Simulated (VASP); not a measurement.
Level of theory: optB88-vdW, VASP's PBE PAW potentials (set 64) (plane waves; VASP 6.6.1).

VASP ran on this input.

### POSCAR
```
SnS2
1
    1.8555689043    -3.2139399093     0.0000000000
    1.8555689043     3.2139399093     0.0000000000
    0.0000000000     0.0000000000     5.9301007061
Sn S
1 2
Direct
  0.0000000000   0.0000000000   0.0000000000
  0.3333330000   0.6666670000   0.2501266411
  0.6666670000   0.3333330000   0.7498733589
```

### INCAR
```
LCHARG=.FALSE.
ICHARG=11
NELM=100
LORBIT=11   # lm-projected
ISMEAR=0   # Gaussian
LUSE_VDW=.TRUE.
PARAM2=0.22
PREC=Accurate
LWAVE=.FALSE.
LREAL=.FALSE.   # projection in real space or not
LMAXMIX=4
AGGAC=0.0
PARAM1=0.1833333333
GGA=BO
ALGO=Normal
ENCUT=520   # plane-wave cut-off (eV)
SYSTEM=SnS2
EDIFF=1E-7   # SCF stop (eV)
LASPH=.TRUE.
SIGMA=0.05
```

### KPOINTS
```
k-points along high-symmetry lines
10
Line-mode
Reciprocal
  0.000000   0.000000   0.000000 ! GAMMA
  0.500000  -0.000000   0.000000 ! M

  0.500000  -0.000000   0.000000 ! M
  0.333333   0.333333   0.000000 ! K

  0.333333   0.333333   0.000000 ! K
  0.000000   0.000000   0.000000 ! GAMMA

  0.000000   0.000000   0.000000 ! GAMMA
  0.000000   0.000000   0.500000 ! A

  0.000000   0.000000   0.500000 ! A
  0.500000  -0.000000   0.500000 ! L

  0.500000  -0.000000   0.500000 ! L
  0.333333   0.333333   0.500000 ! H

  0.333333   0.333333   0.500000 ! H
  0.000000   0.000000   0.500000 ! A

  0.500000  -0.000000   0.500000 ! L
  0.500000  -0.000000   0.000000 ! M

  0.333333   0.333333   0.500000 ! H
  0.333333   0.333333   0.000000 ! K
```

POTCAR, in this order: Sn_d S (PBE.64 set). Program: vasp_std. Read from the step before: CHGCAR.

Output of the run:

**OSZICAR**
```
       N       E                     dE             d eps       ncg     rms          rms(c)
DAV:   1     0.208105244916E+03    0.20811E+03   -0.12833E+04  3080   0.181E+03
DAV:   2     0.163503330895E+02   -0.19175E+03   -0.18843E+03  3391   0.415E+02
DAV:   3    -0.524089596998E+01   -0.21591E+02   -0.20796E+02  3907   0.125E+02
DAV:   4    -0.597379873687E+01   -0.73290E+00   -0.73166E+00  3816   0.239E+01
DAV:   5    -0.599493045429E+01   -0.21132E-01   -0.21126E-01  4755   0.400E+00
DAV:   6    -0.599517844854E+01   -0.24799E-03   -0.24799E-03  4048   0.361E-01
DAV:   7    -0.599518503249E+01   -0.65839E-05   -0.65839E-05  4830   0.613E-02
DAV:   8    -0.599518509326E+01   -0.60773E-07   -0.60532E-07  4102   0.558E-03
   1 F= -.59951851E+01 E0= -.59951851E+01  d E =-.163942E-10
```

### OUTCAR
```
 val. band max:        4.1615322781   @ k =   0.0741   0.0741   0.0000

 cond. band min:       5.3834944197   @ k =   0.5000   0.0000   0.3333



 k-point     1 :       0.0000    0.0000    0.0000
  band No.  band energies     occupation
      1     -16.8603      2.00000
      2     -16.8603      2.00000
      3     -16.8196      2.00000
      4     -16.7997      2.00000
      5     -16.7997      2.00000
      6      -9.3629      2.00000
      7      -7.4540      2.00000
      8      -1.4225      2.00000
      9       3.4724      2.00000
     10       3.4725      2.00000
     11       3.7349      2.00000
     12       3.7349      2.00000
     13       4.1509      2.00000
     14       5.6387      0.00000
     15       7.6972      0.00000
     16       9.3884      0.00000
     17       9.3884      0.00000

 k-point     2 :       0.0556    0.0000    0.0000
  band No.  band energies     occupation
      1     -16.8618      2.00000
      2     -16.8588      2.00000
      3     -16.8185      2.00000
      4     -16.8007      2.00000
      5     -16.7996      2.00000
      6      -9.3304      2.00000
      7      -7.4325      2.00000
      8      -1.4154      2.00000
      9       3.1072      2.00000
     10       3.3223      2.00000
     11       3.6309      2.00000
     12       3.8243      2.00000
     13       4.1574      2.00000
     14       5.8810      0.00000
     15       7.8811      0.00000
     16       9.2842      0.00000
     17       9.4502      0.00000

 k-point     3 :       0.1111    0.0000    0.0000
  band No.  band energies     occupation
      1     -16.8665      2.00000
      2     -16.8544      2.00000
      3     -16.8151      2.00000
      4     -16.8035      2.00000
      5     -16.7991      2.00000
      6      -9.2337      2.00000
      7      -7.3705      2.00000
      8      -1.4019      2.00000
      9       2.4265      2.00000
     10       3.0538      2.00000
     11       3.2614      2.00000
     12       3.9220      2.00000
...
```

The density is held fixed in this step, so its total energy and stress have no physical meaning. Unless said otherwise, spin-orbit coupling is left out, though it shifts the bands of the heavy elements here.

The compound is SnS2 in the 1T layered structure. It was relaxed first.
